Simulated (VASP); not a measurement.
Here is a VASP 6.6.1 calculation.

Contents of INCAR:

```
SYSTEM = Li4Cl
PREC = Accurate
ENCUT = 520
EDIFF = 1E-6
ISMEAR = 0
SIGMA = 0.1
LREAL = .FALSE.
LASPH = .TRUE.
NELM = 60
ALGO = Normal
ISIF = 2
LWAVE = .FALSE.
LCHARG = .FALSE.
GGA = PE
NBANDS = 18
```

The input KPOINTS:

```
Automatic mesh
0
G
  6 6 8
  0 0 0
```

Contents of POSCAR:

```
Li4Cl
1.0
    6.0076161536      0.0000000000      0.0000000000
   -3.0038080768      5.2027482052      0.0000000000
    0.0000000000      0.0000000000      4.3888346382
Li Cl
4 1
Direct
    0.5886248092      0.0000000000      0.0000000000
    0.0000000000      0.5886248092      0.0000000000
    0.4113751908      0.4113751908      0.0000000000
    0.0000000000      0.0000000000      0.5000000000
    0.0000000000      0.0000000000      0.0000000000
```

Potentials or basis: VASP PAW PBE potentials, release 64 (Li_sv, Cl).

The run is started by

```bash
$ cat potpaw_PBE.64/Li_sv/POTCAR potpaw_PBE.64/Cl/POTCAR > POTCAR
$ mpirun -np 1 vasp_std > vasp.out
```

Predict the band gap on the k mesh.

none (metal or under the smearing width).

Caveat: an odd number of electrons without spin polarisation forces a metal; a magnetic or distorted state may lie lower.

Timing: the PBE single point behind this (5 atoms in its input) took 2.9 min on one MPI rank of AMD EPYC 7R13. The host was shared with other jobs, which can slow a run.
